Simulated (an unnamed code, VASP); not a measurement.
# MoSe2: VASP beside the unnamed code

One calculation is typed for both programs; each brings its own data sets. How far apart do they land? The structure shown is the end of the unnamed-code relaxation below.

Program: the unnamed code. Level of theory: plane waves, with VASP 6.6.1 beside it; PBE with D3(BJ). Results are calculated unless marked as measured.

## (1) Starting point

The cell holds 3 atoms: 1 Mo and 2 Se. Cell: a = 3.282 Å, b = 3.282 Å, c = 18.225 Å, α = 90.0°, β = 90.0°, γ = 120.0°. Vacuum lies along c.

## (2) the unnamed code: relaxation, PBE with D3(BJ)

The unnamed code runs on its PAW soft_1 files.

This run makes the geometry at which the two programs are then compared.

File input.yaml:

```yaml
crystal:
  lattice:
    - [3.288, 0.0, 0.0]
    - [-1.644, 2.84749153, 0.0]
    - [0.0, 0.0, 18.225]
  atoms:
    - { symbol: Mo, position: [0.66666667, 0.33333333, 0.5] }
    - { symbol: Se, position: [0.33333333, 0.66666667, 0.41152263] }
    - { symbol: Se, position: [0.33333333, 0.66666667, 0.58847737] }
kpoints:
  mp_grid: { grid: [12, 12, 2] }
scf:
  occupations: { method: fermi_dirac, width: 0.02 }
hamiltonian:
  xc: pbe
  pseudopotentials: { kind: paw, paw: { folder: soft_1 } }
  dispersion: d3bj
basis:
  ecutwfc: 600
output:
  forces: true
  stress: true
relax:
  f_tol: 0.005
  max_steps: 70
  cell: { stress_tol: 0.02, p_target: 0, fix: [c, alpha, beta, gamma] }
```

The run is started by

```sh
$ dft run input.yaml --threads 4 --pin off --max-ram 10240MiB --backend cpu --events-out ev --progress --plain --runs-dir out
```

Numbers of over 12 decimals in the logs are rounded to 6 here.

The program printed:

```text
Warning: crystal.symmetry: narrowed to the stabiliser of the fixed cell quantities (relax.cell.fix) — unitary ops 12 → 4. The narrowing is safe, since a smaller group never makes results wrong: the run goes on under it, on as many k-points as the starting group would need, or more. Excluded: 8 operations that would move a fixed cell quantity at a test strain (relax.cell.fix fixes c, alpha, beta, gamma). The cell can leave their symmetry as it relaxes.
Engine: dft, x86_64-unknown-linux-gnu
Pseudopotentials: kind: paw
Pseudopotential: Mo, paw, valence charge 14, recommended cutoff 420 eV (normal), soft_1/Mo.paw
Pseudopotential: Se, paw, valence charge 16, recommended cutoff 420 eV (normal), soft_1/Se.paw
Functional definition: PBE
  parameter kappa = 0.804
  parameter beta = 0.066725
  exchange = pbe_x(kappa = kappa, mu = beta*pi^2/3)
  correlation = pbe_c(beta = beta)
Crystal: 3 atoms, lattice volume = 170.633 Å³
Basis set: ecut = 600 eV, 5773 PW (Γ), exchange–correlation on 54×54×300 points (8 copies of the dense FFT grid, shifted against one another)
Bands: 28, of which v1, the nominal top of the filled ones, is band 23 counted from 1 (22 counted from 0)
Symmetry: 4 space group operations
k-points: 86 of 288 (time reversal used)
Non-local potential: Mo, projectors of the file, l = 0: 3, l = 1: 2, l = 2: 2, l = 3: 1
Non-local potential: Se, projectors of the file, l = 0: 2, l = 1: 2, l = 2: 3, l = 3: 1
PAW form: soft (Blöchl's): semilocal exchange-correlation on the pseudo side does not see the compensation charge
PAW one-centre angular grid: Mo, 590 points (default); XC on 64 Gauss nodes
PAW one-centre angular grid: Se, 590 points (default); XC on 64 Gauss nodes
Initial density: superposition of atomic densities (neutral atoms: chi_scale 0, normalization atom)
Initial wavefunctions: pseudopotential atomic-orbital guess
Functional: x = pbe(κ = 0.804, μ = 0.219515), c = pbe(β = 0.066725)
SCF iter   1: F=—  HF=-15898.187101 eV  |F-HF|=—  |Δ(HF+E_count)|=         —  Δρ=4.05e-2  dr2=3.95e0  ethr=3.10e-3  ⟨swp⟩=9.8  Hψ=12214  notcnv=0
preconditioner: auto → none  [insulator: Δε(μ)=1.572 eV  Ē_g=9.189 eV  σ=0.020 eV  W_gap=1.00  n_scr=12 (ndim 8)  ℏωp=12.1 eV  f_vac=0.629  D(μ)=0.00/eV (n_scr^D=0)  ε∞_Penn≈2.7]
SCF iter   2: F=—  HF=-15898.903776 eV  |F-HF|=—  |Δ(HF+E_count)|=   7.17e-1  Δρ=5.15e-2  dr2=1.34e1  ethr=3.10e-3  ⟨swp⟩=4.0  Hψ=6565  notcnv=0  defer=86  recentre
SCF iter   3: F=—  HF=-15897.501761 eV  |F-HF|=—  |Δ(HF+E_count)|=    1.40e0  Δρ=2.31e-2  dr2=1.44e0  ethr=3.10e-3  ⟨swp⟩=3.7  Hψ=5594  notcnv=0  defer=77
SCF iter   4: F=—  HF=-15897.255941 eV  |F-HF|=—  |Δ(HF+E_count)|=   2.46e-1  Δρ=6.16e-3  dr2=3.33e-2  ethr=3.10e-3  ⟨swp⟩=2.0  Hψ=3599  notcnv=0  defer=86
SCF iter   5: F=—  HF=-15897.257421 eV  |F-HF|=—  |Δ(HF+E_count)|=   1.48e-3  Δρ=2.80e-3  dr2=2.31e-2  ethr=7.24e-5  ⟨swp⟩=3.3  Hψ=4778  notcnv=0  defer=86
SCF iter   6: F=—  HF=-15897.253300 eV  |F-HF|=—  |Δ(HF+E_count)|=   4.12e-3  Δρ=3.33e-4  dr2=1.22e-4  ethr=5.02e-5  ⟨swp⟩=2.0  Hψ=3198  notcnv=0  defer=86
SCF iter   7: F=—  HF=-15897.253373 eV  |F-HF|=—  |Δ(HF+E_count)|=   7.32e-5  Δρ=8.16e-5  dr2=7.86e-6  ethr=2.65e-7  ⟨swp⟩=2.1  Hψ=4292  notcnv=0  defer=86
SCF iter   8: F=—  HF=-15897.253397 eV  |F-HF|=—  |Δ(HF+E_count)|=   2.36e-5  Δρ=2.33e-5  dr2=4.83e-7  ethr=1.71e-8  ⟨swp⟩=2.0  Hψ=4356  notcnv=0  defer=86
SCF iter   9: F=-15897.253397 eV  HF=-15897.253397 eV  |F-HF|=2.10e-8  |Δ(HF+E_count)|=   2.53e-8  Δρ=5.57e-6  dr2=2.59e-8  ethr=2.17e-10  ⟨swp⟩=6.0  Hψ=9931  notcnv=0
SCF 1 converged in 9 iterations: F = -15897.253397 eV  dr2 = 2.59e-8
  greatest PAW one-centre occupation: 1.000 electrons in one spin orbital (limit 2), on the Se atom at site 1 (counted from 0), in its partial waves of l = 2
relax step   1: F+E_penalty+E_count = -15897.25339672 eV  Δ(F+E_penalty+E_count) = +0.000e0 eV  max|allowed force component| = 1.075e0 eV/Å  Δτ_max = 0.0000 Å  P = +1.783 GPa  Ω = 170.633 Å³  fix = [c, alpha, beta, gamma]  reactions: c +3.246 GPa; gamma +0.000 GPa/rad  (9 SCF iters, dr2 threshold 1.00e-7 eV, accepted)
[...]
relax step   3: F+E_penalty+E_count = -15897.31633909 eV  Δ(F+E_penalty+E_count) = -6.294e-2 eV  max|allowed force component| = 8.688e-2 eV/Å  Δτ_max = 0.0679 Å  P = -0.155 GPa  Ω = 169.977 Å³  energy of the carried Pulay correction = +3.042e-6 eV  fix = [c, alpha, beta, gamma]  reactions: c -0.286 GPa; gamma +0.000 GPa/rad  (10 SCF iters, accepted)
[...]
relax step   4: F+E_penalty+E_count = -15897.31679995 eV  Δ(F+E_penalty+E_count) = -4.609e-4 eV  max|allowed force component| = 6.755e-3 eV/Å  Δτ_max = 0.0050 Å  P = -0.016 GPa  Ω = 170.010 Å³  energy of the carried Pulay correction = +2.889e-6 eV  fix = [c, alpha, beta, gamma]  reactions: c -0.032 GPa; gamma +0.000 GPa/rad  (5 SCF iters, dr2 threshold 3.00e-7 eV, accepted)
[...]
relax step   5: F+E_penalty+E_count = -15897.31680286 eV  Δ(F+E_penalty+E_count) = -2.906e-6 eV  max|allowed force component| = 1.717e-5 eV/Å  Δτ_max = 0.0004 Å  P = -0.003 GPa  Ω = 170.004 Å³  energy of the carried Pulay correction = +2.915e-6 eV  fix = [c, alpha, beta, gamma]  reactions: c -0.010 GPa; gamma -0.000 GPa/rad  (5 SCF iters, dr2 threshold 2.85e-9 eV, accepted)
[...]
relax step   6: F+E_penalty+E_count = -15897.31680000 eV  Δ(F+E_penalty+E_count) = +2.860e-6 eV  max|allowed force component| = 2.366e-5 eV/Å  Δτ_max = 0.0000 Å  P = -0.003 GPa  Ω = 170.004 Å³  fix = [c, alpha, beta, gamma]  reactions: c -0.010 GPa; gamma +0.000 GPa/rad  stress off target by 2.49e-4 GPa on what of the cell is left free  SCF on the basis re-selected at this cell (its energy is not comparable with the rows above)  (7 SCF iters)
basis re-selected at this cell: Δ(F+E_penalty+E_count) = +2.860e-6 eV, ΔP = -0.000 GPa vs the last step (what re-selecting the basis moved, of the pressure what is left beyond the Pulay correction that the steps carried, after the strain that the cell walked since its last selection, with what the two solves' SCF thresholds leave and, on support functions, any second-order correction that the steps lacked; it is no m [...]
SCF converged after 7 iterations
Free energy (F): -15897.316800 eV
Harris-Foulkes:  -15897.316800 eV  (|F-HF|=1.09e-11)
Internal energy: -15897.316800 eV  (E = F + TS)
E sigma→0 (E₀):  -15897.316800 eV
Fermi energy:    1.550301 eV
--- Per-component energies (eV) ---
  E_band       = -1332.374151
  E_kinetic    = 644.353863
  E_local      = -38035.325350  (includes V_loc(G=0)·N_el)
  E_nonlocal   = -559.781448
  E_hartree    = 18777.852793
  E_xc         = -347.098616
  E_vxc        = -401.378661  (∫ρ·V_xc dr)
  E_paw        = -7472.023190  (= ΣΔE_a)
  E_vpaw       = -535.948335  (= ΣTr[D̂ρ^β])
  E_aug_tail   = 0.000007  (compensation charges beyond the density's cutoff)
  E_ewald      = 11095.749674
  E_disp       = -1.044533  (pairwise vdW)
  E_smearing   = -0.000000  (= −TS)
  E_closure    = 0.000000  (closes the sum)
  Σ components = -15897.316800   (vs F -15897.316800, Δ=0.00e0)
--- Forces (eV/Å), atoms counted from 1 ---
  atom   1  Mo     0.00000001    -0.00000000     0.00000000
  atom   2  Se    -0.00000001     0.00000000     0.00002366
  atom   3  Se    -0.00000001     0.00000000    -0.00002366
  max |Σ_I F_I| component: 7.93e-9 eV/Å
--- Stress (GPa, compression-positive) ---
        0.000249      -0.000000       0.000000
       -0.000000       0.000249       0.000000
        0.000000       0.000000      -0.010381
  P = ⅓ Tr σ = -0.0033 GPa (-0.033 kbar)
--- Relaxed structure (5 steps of the walk, 4 accepted, 1 SCFs on fresh bases) ---
  F+E_penalty+E_count = -15897.31680000 eV   max|allowed force component| = 2.366e-5 eV/Å   (the final SCF, on the basis selected at the relaxed cell)
  cell:  # Å, volume = 170.0041 Å³
    - [3.281940, 0, 0.0]
    - [-1.640970, 2.842243, 0.0]
    - [0.0, 0.0, 18.225]
  atoms:
    - { symbol: Mo, position: [0.666667, 0.333333, 0.500000] }
    - { symbol: Se, position: [0.333333, 0.666667, 0.408096] }
    - { symbol: Se, position: [0.333333, 0.666667, 0.591904] }
```

Together with a second run for the bands and any earlier pass of the relaxation (not shown), it took 46 s on 4 threads of Intel Xeon Platinum 8559C (Emerald Rapids), shared host.

The column dr2 measures how far the density is from self-consistency, as an energy; F and HF (Harris–Foulkes) agree once it is small.

## (3) VASP: single point, PBE with D3(BJ), pair 1

The same cell, functional, mesh and smearing now go to VASP, with its own data sets.

Lines of VASP's logs that name or quote its potential files are left out.

File INCAR:

```
SYSTEM = MoSe2
PREC = Accurate
ENCUT = 500
EDIFF = 1E-06
NELM = 120
ISMEAR = -1
SIGMA = 0.02
LREAL = .FALSE.
ALGO = Normal
GGA = PE
IVDW = 12
NBANDS = 19
LASPH = .TRUE.
LORBIT = 11
LWAVE = .FALSE.
LCHARG = .FALSE.
ISIF = 2
GGA_COMPAT = .FALSE.
EFERMI = MIDGAP
KPAR = 2
```

File POSCAR:

```
MoSe2
1.0
    3.2819399807      0.0000000000      0.0000000000
   -1.6409699904      2.8422433970      0.0000000000
    0.0000000000      0.0000000000     18.2250000000
Mo Se
1 2
Direct
    0.6666666666      0.3333333334      0.5000000000
    0.3333333334      0.6666666666      0.4080955914
    0.3333333334      0.6666666666      0.5919044086
```

File KPOINTS:

```
Automatic mesh
0
Gamma
12 12 2
0 0 0
```

The projector-augmented-wave data sets are Mo_sv and Se (PBE family, release 64).

The run is started by

```sh
$ mpirun -np 2 vasp_std
```

The program printed:

```text
[banner, memory and clock lines left out]
running    2 mpi-ranks, on    1 nodes
 distrk:  each k-point on    1 cores,    2 groups
 distr:  one band on    1 cores,    1 groups

 POSCAR found type information on POSCAR MoSe
 POSCAR found :  2 types and       3 ions
 LDA part: xc-table for (Slater+PW92), standard interpolation
 POSCAR, INCAR and KPOINTS ok, starting setup
 FFT: planning ... GRIDC
 FFT: planning ... GRID_SOFT
 FFT: planning ... GRID
 WAVECAR not read
 entering main loop
       N       E                     dE             d eps       ncg     rms          rms(c)
DAV:   1     0.150710047305E+03    0.15071E+03   -0.13287E+04  1916   0.106E+03
DAV:   2    -0.112240201417E+02   -0.16193E+03   -0.15877E+03  1944   0.236E+02
DAV:   3    -0.208543942910E+02   -0.96304E+01   -0.95568E+01  1881   0.519E+01
DAV:   4    -0.209811728281E+02   -0.12678E+00   -0.12652E+00  1823   0.621E+00
DAV:   5    -0.209830143809E+02   -0.18416E-02   -0.18414E-02  1844   0.737E-01    0.177E+01
DAV:   6    -0.203716144493E+02    0.61140E+00   -0.83346E+00  1526   0.169E+01    0.520E+00
DAV:   7    -0.202034662008E+02    0.16815E+00   -0.54572E+00  1543   0.123E+01    0.496E+00
DAV:   8    -0.199805172952E+02    0.22295E+00   -0.10538E+00  1611   0.589E+00    0.971E-01
DAV:   9    -0.199786246013E+02    0.18927E-02   -0.51274E-02  1710   0.133E+00    0.689E-01
DAV:  10    -0.199760682219E+02    0.25564E-02   -0.10653E-02  1660   0.672E-01    0.127E-01
DAV:  11    -0.199756091438E+02    0.45908E-03   -0.54163E-04  1907   0.142E-01    0.593E-02
DAV:  12    -0.199754186039E+02    0.19054E-03   -0.22663E-04  1863   0.641E-02    0.289E-02
DAV:  13    -0.199754245921E+02   -0.59882E-05   -0.15148E-04  1823   0.539E-02    0.186E-02
DAV:  14    -0.199755857571E+02   -0.16116E-03   -0.45973E-05  1859   0.364E-02    0.148E-02
DAV:  15    -0.199756196781E+02   -0.33921E-04   -0.92976E-06  1721   0.132E-02    0.874E-03
DAV:  16    -0.199756320325E+02   -0.12354E-04   -0.13002E-05  1733   0.106E-02    0.491E-03
DAV:  17    -0.199756810438E+02   -0.49011E-04   -0.33594E-06  1464   0.667E-03    0.336E-03
DAV:  18    -0.199757036817E+02   -0.22638E-04   -0.97717E-07  1472   0.392E-03    0.196E-03
DAV:  19    -0.199757230667E+02   -0.19385E-04   -0.14752E-06  1385   0.406E-03    0.110E-03
DAV:  20    -0.199757269151E+02   -0.38484E-05   -0.20453E-07  1377   0.143E-03    0.431E-04
DAV:  21    -0.199757278184E+02   -0.90336E-06   -0.44709E-08  1091   0.611E-04
   1 F= -.21020140E+02 E0= -.21020140E+02  d E =-.399893E-18
```

Parts of OUTCAR (step 3):

```text
ion  position               nearest neighbor table
   1  0.667  0.333  0.500-   2 2.53   3 2.53   2 2.53   3 2.53   2 2.53   3 2.53
   2  0.333  0.667  0.408-   1 2.53   1 2.53   1 2.53
   3  0.333  0.667  0.592-   1 2.53   1 2.53   1 2.53

  LATTYP: Found a hexagonal cell.
 ALAT       =     3.2819399807
 C/A-ratio  =     5.5531180056

 Subroutine GETGRP returns: Found 12 space group operations
 (whereof 12 operations were pure point group operations)

The static configuration has the point symmetry D_3h.

 Found     38 irreducible k-points:

   k-points           NKPTS =     38   k-points in BZ     NKDIM =     38   number of bands    NBANDS=     19

   dimension x,y,z NGX =    24 NGY =   24 NGZ =  140
   dimension x,y,z NGXF=    48 NGYF=   48 NGZF=  280

   ENCUT  =  500.0 eV  36.75 Ry    6.06 a.u.   5.98  5.98 33.23*2*pi/ulx,y,z

   NELECT =      26.0000    total number of electrons

 k-points in reciprocal lattice and weights: Automatic mesh
   0.00000000  0.00000000  0.00000000       0.003
   0.08333333 -0.00000000  0.00000000       0.021
   0.16666667 -0.00000000  0.00000000       0.021
   0.25000000 -0.00000000  0.00000000       0.021
   0.33333333 -0.00000000  0.00000000       0.021
   0.41666667 -0.00000000  0.00000000       0.021
   0.50000000 -0.00000000  0.00000000       0.010
   0.08333333  0.08333333  0.00000000       0.021
   0.16666667  0.08333333  0.00000000       0.042
[...]
0.33333333  0.25000000  0.50000000       0.042
   0.33333333  0.33333333  0.50000000       0.007

 average (electrostatic) potential at core
       1 -82.8030       2 -59.3437       3 -59.3437

 E-fermi :  -0.4620

 k-point     1 :       0.0000    0.0000    0.0000
  band No.  band energies     occupation
    ...
      9      -3.3427      2.00000
     10      -3.1806      2.00000
     11      -2.3441      2.00000
     12      -2.3441      2.00000
     13      -1.6002      2.00000
     14       1.6869      0.00000
     15       1.6869      0.00000
     16       1.9180      0.00000
     17       1.9180      0.00000
     18       3.3765      0.00000
    ...

 k-point     2 :       0.0833   -0.0000    0.0000
  band No.  band energies     occupation
    ...
      9      -3.4528      2.00000
     10      -3.2447      2.00000
     11      -2.5038      2.00000
     12      -2.2260      2.00000
     13      -1.6220      2.00000
     14       1.4049      0.00000
     15       1.4747      0.00000
     16       1.7694      0.00000
     17       1.8319      0.00000
     18       3.5867      0.00000
    ...

 k-point     3 :       0.1667   -0.0000    0.0000
  band No.  band energies     occupation
    ...
      9      -3.9890      2.00000
     10      -2.9708      2.00000
     11      -2.8829      2.00000
     12      -2.2780      2.00000
     13      -1.7623      2.00000
     14       0.8243      0.00000
     15       1.1250      0.00000
     16       1.4204      0.00000
     17       2.1546      0.00000
     18       3.9927      0.00000
    ...

 Edisp (eV)   -1.04441

  Total       0.09149     0.09149     0.11525    -0.00000    -0.00000     0.00000
  in kB       0.86226     0.86226     1.08618    -0.00000    -0.00000     0.00000
  external pressure =        0.94 kB  Pullay stress =        0.00 kB

  energy-cutoff  :      500.00
  volume of cell :      170.00
      direct lattice vectors                 reciprocal lattice vectors
     3.281939981  0.000000000  0.000000000     0.304697833  0.175917376  0.000000000
    -1.640969990  2.842243397  0.000000000     0.000000000  0.351834752  0.000000000
     0.000000000  0.000000000 18.225000000     0.000000000  0.000000000  0.054869684

 POSITION                                       TOTAL-FORCE (eV/Angst)
 -----------------------------------------------------------------------------------
      1.64097      0.94741      9.11250         0.000000      0.000000      0.000000
      0.00000      1.89483      7.43754        -0.000000      0.000000     -0.039358
      0.00000      1.89483     10.78746        -0.000000     -0.000000      0.039358
 -----------------------------------------------------------------------------------
    total drift:                                0.000000     -0.000000     -0.000000

  FREE ENERGIE OF THE ION-ELECTRON SYSTEM (eV)
  ---------------------------------------------------
  free  energy   TOTEN  =       -21.0201402226 eV

  energy  without entropy=      -21.0201402226  energy(sigma->0) =      -21.02014022

 total charge
# of ion       s       p       d       tot
------------------------------------------
    1        2.273   6.187   3.948  12.408
    2        1.478   2.332   0.063   3.873
    3        1.478   2.332   0.063   3.873
--------------------------------------------------
tot          5.229  10.851   4.074  20.153

[... 3 further parts left out ...]
```

This run has no spin polarisation, so a moment on Mo, if there is one, isn't seen.

## (4) Comparison

Known differences besides the potentials themselves: the data sets hold 46 valence electrons in the unnamed code (on its PAW soft_1 files) and 26 in VASP; the cutoff is 600 eV in the unnamed code and 500 eV in VASP; the unnamed code's pressure holds a Pulay correction, VASP's none. Total energies have different zeros and are not compared.

Compared:

```
              quantity  unnamed  VASP  difference
        pressure (GPa)    0.00   0.09       -0.10
gap on the k mesh (eV)   1.556  1.556       0.000
```

The largest component of a force difference here is 39 meV/Å. A gap on the mesh is an upper bound, since the band edges may lie between its points. Where the cell holds vacuum, a pressure given here is an average over it and none of the material.

## (5) What the set-up changes

Further runs change the set-up of one program: the unnamed code's method, potentials or start, or VASP's data sets, cutoff or form of LDA. The table gives the unnamed code less VASP for each quantity, since a change that brings one quantity closer may part another.

```
                                                           run  r.m.s. force difference (meV/Å)  pressure (GPa)  gap on the k mesh (eV)
                                                      as above                               19          -0.097                 -2.7e-4
VASP with the data sets Mo and Se_sv_GW and a cutoff of 620 eV                               18            0.55                  0.0092
```

(Continued in part 2 of 2.)

[Lines on the potential files, build, host, timing and source positions are cut from VASP's logs without a mark.]

[Logs are printed without paths, hosts, clocks, repeated set-up lines and the standing remarks that a program may print on its own settings, such as how far it seeks lower states.]

[Hosts, paths, dates, database ids (printed as entryN), source tags and the programs' standing remarks are cut or masked in the printed files.]

[VASP runs that did not converge can be left out without a line of their own.]
